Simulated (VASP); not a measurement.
# TiSi3Ni3Sn in VASP: a series of runs

Runs on TiSi3Ni3Sn. Level: PBE. Tasks: single point.

Program: VASP 6.6.1. These are calculated values, not measurements. Logs are shortened: lines on timing, memory, paths and dates and some standing lists are left out, and cuts for length are marked.

## 1. The cell of the first run

The cell holds a disordered packing, 16 atoms: a = 6.248 Å, b = 6.323 Å, c = 6.435 Å, α = 90.67°, β = 89.37°, γ = 91.20°.

## 2. Single point, PBE

INCAR

```
SYSTEM = TiSi3Ni3Sn
PREC = Accurate
ENCUT = 520
EDIFF = 1E-7
ISMEAR = -1
SIGMA = 0.05
LREAL = Auto
LASPH = .True.
NELM = 60
ALGO = Normal
ISIF = 2
LWAVE = .False.
LCHARG = .False.
GGA = PE
NBANDS = 82
ISYM = 0
```

KPOINTS

```
Automatic mesh
0
Gamma
  1 1 1
  0.25 0.25 0.25
```

POSCAR

```
TiSi3Ni3Sn
1.0
    6.2479670000     -0.0655450000      0.0346490000
   -0.0655450000      6.3227860000     -0.0372930000
    0.0346490000     -0.0372930000      6.4352010000
Si Ni Sn Ti
6 6 2 2
Direct
    0.4763922810      0.9282693205      0.3774470186
    0.3036846059      0.8402631825      0.7275434857
    0.7761394637      0.2738491219      0.9431349851
    0.9054270490      0.1665655229      0.5876421865
    0.2224543728      0.1971341827      0.3100978359
    0.0203306962      0.7689765683      0.0849678207
    1.0101058654      0.5173137076      0.7247601158
    0.4537670653      0.0585508181      0.0548663454
    0.3375091201      0.5623136926      0.4104016349
    0.8385951616      0.0862851591      0.2451633366
    0.0547396608      0.8473865833      0.4893174142
    0.1190040974      0.1355704730      0.9045656005
    0.7494120784      0.5616108509      0.3816805061
    0.3482644683      0.4859158633      1.0036205932
    0.7092430753      0.8377949949      0.8359243675
    0.4510510841      0.2474097231      0.6529533703
```

Potentials or basis: VASP PAW PBE potentials, release 64 (Si, Ni, Sn_d, Ti_sv).

Launch:

```
$ cat potpaw_PBE.64/Si/POTCAR potpaw_PBE.64/Ni/POTCAR potpaw_PBE.64/Sn_d/POTCAR potpaw_PBE.64/Ti_sv/POTCAR > POTCAR
$ mpirun -np 1 vasp_std > vasp.out
```

OUTCAR:

```text
SYSTEM = TiSi3Ni3Sn
   PREC = Accurate
   ENCUT = 520
   EDIFF = 1E-7
   ISMEAR = -1
   LREAL = Auto
   LASPH = .True.
   NELM = 60
   ISIF = 2
   GGA = PE
   ISYM = 0

 ion  position               nearest neighbor table
   1  0.476  0.928  0.377-   8 2.25   5 2.40   9 2.47   2 2.55  10 2.59  16 2.68  11 2.76  13 2.91

   2  0.304  0.840  0.728-  11 2.20  12 2.48   1 2.55  15 2.64   8 2.67   9 2.69   7 2.72  16 2.76
                            14 2.90   6 2.92
   3  0.776  0.274  0.943-  10 2.33  12 2.34   4 2.51   8 2.51   7 2.53  16 2.78  15 2.86  14 3.04
                            13 3.34
   4  0.905  0.167  0.588-  10 2.30  11 2.32   7 2.46  12 2.46   3 2.51   5 2.66  15 2.88  16 2.92
                            13 3.03
   5  0.222  0.197  0.310-   8 2.35   1 2.40   9 2.48  10 2.52  16 2.65   4 2.66  11 2.69  12 2.72
                            14 2.80
   6  0.020  0.769  0.085-  10 2.53  15 2.58  11 2.65  12 2.66  14 2.79   7 2.80  13 2.85   2 2.92

   7  0.010  0.517  0.725-   4 2.46   3 2.53  11 2.60   2 2.72  13 2.78  12 2.79   6 2.80  14 2.80
                            15 2.87   9 2.87
   8  0.454  0.059  0.055-   1 2.25   5 2.35  12 2.38   3 2.51  15 2.55   2 2.67  10 2.71  14 2.82
                            16 2.86
   9  0.338  0.562  0.410-   1 2.47   5 2.48  13 2.58  11 2.59  14 2.66  16 2.66   2 2.69   7 2.87

  10  0.839  0.086  0.245-   4 2.30   3 2.33   5 2.52   6 2.53   1 2.59  11 2.60   8 2.71  12 2.81
                            13 3.18
  11  0.055  0.847  0.489-   2 2.20   4 2.32   9 2.59  10 2.60   7 2.60   6 2.65  13 2.69   5 2.69
                             1 2.76
  12  0.119  0.136  0.905-   3 2.34   8 2.38   4 2.46   2 2.48   6 2.66  14 2.69  16 2.71   5 2.72
                             7 2.79  10 2.81
  13  0.749  0.562  0.382-   9 2.58  11 2.69   7 2.78   6 2.85   1 2.91   4 3.03  10 3.18  16 3.21
                             3 3.34  14 3.53
  14  0.348  0.486  0.004-   9 2.66  12 2.69  16 2.78   6 2.79   5 2.80   7 2.80   8 2.82   2 2.90
                             3 3.04  15 3.32  13 3.53
  15  0.709  0.838  0.836-   8 2.55   6 2.58   2 2.64   3 2.86   7 2.87   4 2.88  14 3.32
  16  0.451  0.247  0.653-   5 2.65   9 2.66   1 2.68  12 2.71   2 2.76   3 2.78  14 2.78   8 2.86
                             4 2.92  13 3.21

IMPORTANT INFORMATION: All symmetrisations will be switched off!
NOSYMM: (Re-)initialisation of all symmetry stuff for point group C_1.

----------------------------------------------------------------------------------------

                                     Primitive cell

  volume of cell :     254.1760

  direct lattice vectors                    reciprocal lattice vectors
     6.247967000 -0.065545000  0.034649000     0.160074144  0.001654378 -0.000852299
    -0.065545000  6.322786000 -0.037293000     0.001654378  0.158180633  0.000907774
     0.034649000 -0.037293000  6.435201000    -0.000852299  0.000907774  0.155405151

  length of vectors
     6.248406864  6.323235700  6.435402336     0.160084961  0.158191888  0.155410140

  position of ions in fractional coordinates (direct lattice)
     0.476392281  0.928269321  0.377447019
     0.303684606  0.840263183  0.727543486
     0.776139464  0.273849122  0.943134985
     0.905427049  0.166565523  0.587642186
     0.222454373  0.197134183  0.310097836
     0.020330696  0.768976568  0.084967821
[... 8 lines left out ...]
     0.709243075  0.837794995  0.835924367
     0.451051084  0.247409723  0.652953370

  ion indices of the primitive-cell ions
   primitive index   ion index
                 1           1
                 2           2
                 3           3
                 4           4
                 5           5
                 6           6
[... 8 lines left out ...]
                15          15
                16          16

----------------------------------------------------------------------------------------

 KPOINTS: Automatic mesh

Automatic generation of k-mesh.
 Grid dimensions read from file:
 generate k-points for:    1    1    1

 Generating k-lattice:

  Cartesian coordinates                     Fractional coordinates (reciprocal lattice)
     0.160074144  0.001654378 -0.000852299     1.000000000  0.000000000  0.000000000
     0.001654378  0.158180633  0.000907774    -0.000000000  1.000000000  0.000000000
    -0.000852299  0.000907774  0.155405151     0.000000000  0.000000000  1.000000000

  Length of vectors
     0.160084961  0.158191888  0.155410140

  Shift w.r.t. Gamma in fractional coordinates (k-lattice)
     0.250000000  0.250000000  0.250000000

 Subroutine IBZKPT returns following result:
 ===========================================

 Found      1 irreducible k-points:

 Following reciprocal coordinates:
            Coordinates               Weight
  0.250000  0.250000  0.250000      2.000000
   k-points           NKPTS =      1   k-points in BZ     NKDIM =      1   number of bands    NBANDS=     82
   number of dos      NEDOS =    301   number of ions     NIONS =     16
   total plane-waves  NPLWV = 110592
   dimension x,y,z NGX =    48 NGY =   48 NGZ =   48
   dimension x,y,z NGXF=    96 NGYF=   96 NGZF=   96
   ions per type =               6   6   2   2
   NGX,Y,Z   is equivalent  to a cutoff of  12.77, 12.62, 12.40 a.u.
   NGXF,Y,Z  is equivalent  to a cutoff of  25.54, 25.24, 24.80 a.u.
 SYSTEM =  TiSi3Ni3Sn
   PREC   = accura    normal or accurate (medium, high low for compatibility)
   ISTART =      0    job   : 0-new  1-cont  2-samecut
   ICHARG =      2    charge: 1-file 2-atom 10-const
   ISPIN  =      1    spin polarized calculation?
   LNONCOLLINEAR =      F non collinear calculations
   LSORBIT =      F    spin-orbit coupling
   LASPH  =      T    aspherical Exc in radial PAW
   ENCUT  =  520.0 eV  38.22 Ry    6.18 a.u.  11.62 11.76 11.97*2*pi/ulx,y,z
   NELM   =     60;   NELMIN=  2; NELMDL= -5     # of ELM steps
   EDIFF  = 0.1E-06   stopping-criterion for ELM
   LREAL  =      T    real-space projection
   EDIFFG = 0.1E-05   stopping-criterion for IOM
   NSW    =      0    number of steps for IOM
   IBRION =     -1    ionic relax: 0-MD 1-quasi-New 2-CG
   NFREE  =      0    steps in history (QN), initial steepest desc. (CG)
   ISIF   =      2    stress and relaxation
   ISYM   =      0    0-nonsym 1-usesym 2-fastsym
   POTIM  = 0.5000    time-step for ionic-motion
   TEBEG  =    0.0;   TEEND  =   0.0 temperature during run
   PSTRESS=    0.0 pullay stress
   NELECT =     136.0000    total number of electrons
   NUPDOWN=      -1.0000    fix difference up-down
   EMIN   =  10.00;   EMAX   =-10.00  energy-range for DOS
   EFERMI =   0.00;   METHOD = LEGACY
   ISMEAR =    -1;   SIGMA  =   0.05  broadening in eV -4-tet -1-fermi 0-gaus
   EFERMI_NEDOS =   21; number of points for ismear=-14 and -15
   IALGO  =     38    algorithm
   IMIX   =      4    mixing-type and parameters
     AMIX     =   0.40;   BMIX     =  1.00
     AMIX_MAG =   1.60;   BMIX_MAG =  1.00
  volume/ion in A,a.u.               =      15.89       107.20
  Fermi-wavevector in a.u.,A,eV,Ry     =   1.329055  2.511550 24.033156  1.766387
  Thomas-Fermi vector in A             =   2.458246
   LORBIT       =      0    0 simple, 1 ext, 2 COOP (PROOUT), +10 PAW based schemes
   GGA     = PE    functional components
   LHFCALC =     F    Hartree Fock is set to
   AEXX    =    0.0000 exact exchange contribution
   IVDW    =     0    specifies the selected vdW correction
   LEPSILON=     F    determine dielectric tensor
   LRPA    =     F    only Hartree local field effects (RPA)
 non-spin polarized calculation
  energy-cutoff  :      520.00
  volume of cell :      254.18
 maximum number of plane-waves:      6840
 NGX is ok and might be reduce to    48
   NGX = 23   NGY = 23   NGZ = 23

 number of electron     135.9999998 magnetization

 Free energy of the ion-electron system (eV)
  ---------------------------------------------------
  ext. energy  EPLUGINS =         0.00000000
  ---------------------------------------------------
  free energy    TOTEN  =       -93.07893332 eV

  energy without entropy =      -93.06623904  energy(sigma->0) =      -93.07258618

 E-fermi :   8.3970     XC(G=0): -11.2978

 val. band max:        8.1713425999   @ k =   0.2500   0.2500   0.2500
 cond. band min:       8.6238000233   @ k =   0.2500   0.2500   0.2500
 fundamental gap:      0.4524574234
 Fermi energy:         8.3969667896

 k-point     1 :       0.2500    0.2500    0.2500
  band No.  band energies     occupation
      1     -49.1442      2.00000
      2     -48.9822      2.00000
      3     -25.4717      2.00000
      4     -25.4329      2.00000
      5     -25.3464      2.00000
      6     -25.2668      2.00000
[... 72 lines left out ...]
     79      10.4588      0.00000
     80      10.5723      0.00000
 [bands above 80 left out]

------------------------ aborting loop because EDIFF is reached ----------------------------------------

  FORCE on cell =-STRESS in cart. coord.  units (eV):
  Direction    XX          YY          ZZ          XY          YZ          ZX
  --------------------------------------------------------------------------------------
  -------------------------------------------------------------------------------------
  Total      -11.9757003    -15.4060466    -12.8643522    -10.5117319     -5.8843507     -2.7255492
  in kB      -75.4878290    -97.1107311    -81.0893721    -66.2598262    -37.0915143    -17.1802722
  external PRESSURE =     -84.5626440 kB  Pullay stress =       0.0000000 kB

 VOLUME and BASIS-vectors are now :
 -----------------------------------------------------------------------------
  energy-cutoff  :      520.00
  volume of cell :      254.18
      direct lattice vectors                 reciprocal lattice vectors
     6.247967000 -0.065545000  0.034649000     0.160074144  0.001654378 -0.000852299
    -0.065545000  6.322786000 -0.037293000     0.001654378  0.158180633  0.000907774
     0.034649000 -0.037293000  6.435201000    -0.000852299  0.000907774  0.155405151

 POSITION                                       TOTAL-FORCE (eV/Angst)
 -----------------------------------------------------------------------------------
      2.92872      5.82395      2.41084         0.283174     -0.372904      0.542401
      1.86755      5.26577      4.66107         0.193494     -0.440171      0.862373
      4.86402      1.64544      6.08594        -0.522815     -0.353260     -0.333506
      5.66652      0.97190      3.80676         0.182773      0.037068      0.655280
      1.38771      1.22029      1.99590        -0.887264      0.294825      0.204062
      0.07957      4.85757      0.51881        -0.190300      0.679514      0.219327
[... 8 lines left out ...]
      4.40538      5.21954      5.37267         0.338780      0.150993     -0.279544
      2.82456      1.51040      4.20829         0.207998     -0.190751     -0.244904
 -----------------------------------------------------------------------------------
    total drift:                               -0.014462     -0.006427      0.011318

  FREE ENERGIE OF THE ION-ELECTRON SYSTEM (eV)
  ---------------------------------------------------
  free  energy   TOTEN  =       -93.0789333243 eV

  energy  without entropy=      -93.0662390361  energy(sigma->0) =      -93.07258618
```

It took 2.2 min on 1 thread of AMD EPYC 7R13, shared host; peak memory 0.3 GiB.

What came out:

- Free energy: -93.0789 eV
- Pressure: -8.5 GPa
- Largest force: 1.120 eV/Å

Forces in eV/Å, atoms in the order of the input:
```
Si   0.283 -0.373  0.542
Si   0.193 -0.440  0.862
Si  -0.523 -0.353 -0.334
Si   0.183  0.037  0.655
Si  -0.887  0.295  0.204
Si  -0.190  0.680  0.219
Ni  -0.018 -0.247  0.439
Ni   0.775 -0.044 -0.807
Ni  -0.200  0.175  0.014
Ni   0.294 -0.193 -0.450
Ni  -0.645  0.237 -0.776
Ni  -0.461 -0.316 -0.311
Sn   0.480 -0.242 -0.018
Sn   0.170  0.825  0.284
Ti   0.339  0.151 -0.280
Ti   0.208 -0.191 -0.245
```

Levels at points of the mesh, in eV from the Fermi level:
| k point | band 66 | band 67 | band 68 | band 69 | band 70 | band 71 |
| --- | --- | --- | --- | --- | --- | --- |
| (0.25, 0.25, 0.25) | -0.56 | -0.40 | -0.23 | 0.23 | 0.37 | 0.57 |

Caveat: the k points lie up to 1.01 Å⁻¹ apart; the atoms stand as in a frame of molecular dynamics; spin-orbit coupling is left out, which moves the levels of the heavy elements. Spin polarisation is off, so any magnetic state and its effect on volume and gap are missing.

[end of part 1 of 2]
